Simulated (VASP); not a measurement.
Method: vdW-DF2, VASP's PBE PAW potentials (set 64) (plane waves; VASP).

The input files of a VASP run:

File POSCAR:
```
TiN
1
    0.0000000000     2.1630681243     2.1630681243
    2.1630681243     0.0000000000     2.1630681243
    2.1630681243     2.1630681243     0.0000000000
Ti N
1 1
Direct
  0.0000000000   0.0000000000   0.0000000000
  0.5000000000   0.5000000000   0.5000000000
```

### INCAR
```
SYSTEM = TiN
PREC = Accurate
ENCUT = 520
EDIFF = 1E-7
NELM = 100
ALGO = Normal
LREAL = .FALSE.
LASPH = .TRUE.
ISMEAR = -5
GGA = ML
ZAB_VDW = -1.8867
LUSE_VDW = .TRUE.
AGGAC = 0.0
LMAXMIX = 4
LWAVE = .FALSE.
LCHARG = .TRUE.
LORBIT = 11
NEDOS = 601
ISIF = 2
```

**KPOINTS**
```
Regular mesh
0
gamma
  16 16 16
```

POTCAR, in this order: Ti_sv N (PBE.64 set). Program: vasp_std.

### Question
What does the run give for the energy per atom (σ→0), band gap (on the k-mesh)?

### Answer

| Item | Value |
|---|---|
| energy per atom (σ→0) | -7.229 eV/atom |
| band gap (on the k-mesh) | none (metal, semimetal or under 0.01 eV) |

File OSZICAR:
```
...
DAV:  12    -0.144574894535E+02   -0.73784E-04   -0.47708E-04  4484   0.263E-01    0.757E-02
DAV:  13    -0.144574213909E+02    0.68063E-04   -0.61765E-04  4472   0.323E-01    0.340E-02
DAV:  14    -0.144574135493E+02    0.78416E-05   -0.39050E-05  4340   0.827E-02    0.900E-03
DAV:  15    -0.144574142014E+02   -0.65205E-06   -0.29077E-06  4256   0.202E-02    0.478E-03
DAV:  16    -0.144574150479E+02   -0.84654E-06   -0.10179E-06  3652   0.110E-02    0.250E-03
DAV:  17    -0.144574156390E+02   -0.59112E-06   -0.51772E-07  4496   0.843E-03    0.376E-04
DAV:  18    -0.144574157166E+02   -0.77590E-07   -0.18667E-08  1776   0.180E-03
   1 F= -.14457416E+02 E0= -.14457416E+02  d E =0.000000E+00
```

The compound is TiN in the rock salt structure. It was relaxed first, which changed the volume by +6 %. The electron count is odd and the run is not spin-polarised, which forces a metal.
